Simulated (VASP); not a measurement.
Data:

```xyz
2
Lattice="1.7915 -3.1029 0.0000 1.7915 3.1029 0.0000 0.0000 0.0000 5.5348" Properties=species:S:1:pos:R:3 pbc="T T T"
Er     1.7915     1.0343     1.3837
Er     1.7915    -1.0343     4.1511
```

The numbers are results of PBE GGA, VASP's PBE PAW potentials (set 64) (plane waves; VASP), not measurements. Run with 480 eV cut-off, 12×12×6 Γ-centred mesh, first-order Methfessel-Paxton smearing of 0.10 eV, potentials Er_3.

The 4f electrons are frozen in the core of the lanthanide potential, so the 4f levels and their magnetism are missing.

Each row applies one change to this cell, which was relaxed at other settings and keeps the small stress of the first row; at a fixed cut-off the stress holds a Pulay part, so it need not integrate to ΔE exactly. Stress is in GPa, positive when the cell is compressed.

```
change                                                   ΔE (meV/atom)    σxx    σyy    σzz  largest shear component, with its sign (GPa)  largest force (eV/Å)
-------------------------------------------------------  -------------  -----  -----  -----  --------------------------------------------  --------------------
none                                                               0.0   0.10   0.10   0.21                                          0.00                 0.000
biaxial strain of +2.0 % in the xy plane                           7.7  -2.03  -2.03  -0.63                                          0.00                 0.000
atom 1 (Er) moved by -0.200 Å along x                             15.1  -0.01  -0.10   0.58                                         -0.69                 0.311
atom 2 (Er) moved by 0.025 Å along z                               0.7   0.10   0.10   0.22                                          0.00                 0.107
atom 1 (Er) moved by 0.075 Å along z                               6.1   0.11   0.11   0.38                                          0.00                 0.325
isotropic strain of -2.0 %                                        18.0   3.14   3.14   3.16                                          0.00                 0.000
atom 2 (Er) moved by -0.100 Å along x                              3.5   0.09   0.03   0.29                                          0.33                 0.149
uniaxial strain of +3.0 % along y with the ions relaxed            6.9  -0.60  -2.40  -0.44                                          0.00                 0.001
```

Failed runs are left out, and for metals the shear rows, which the mesh's noise covers.

The crystal is the metal Er in the hcp structure.
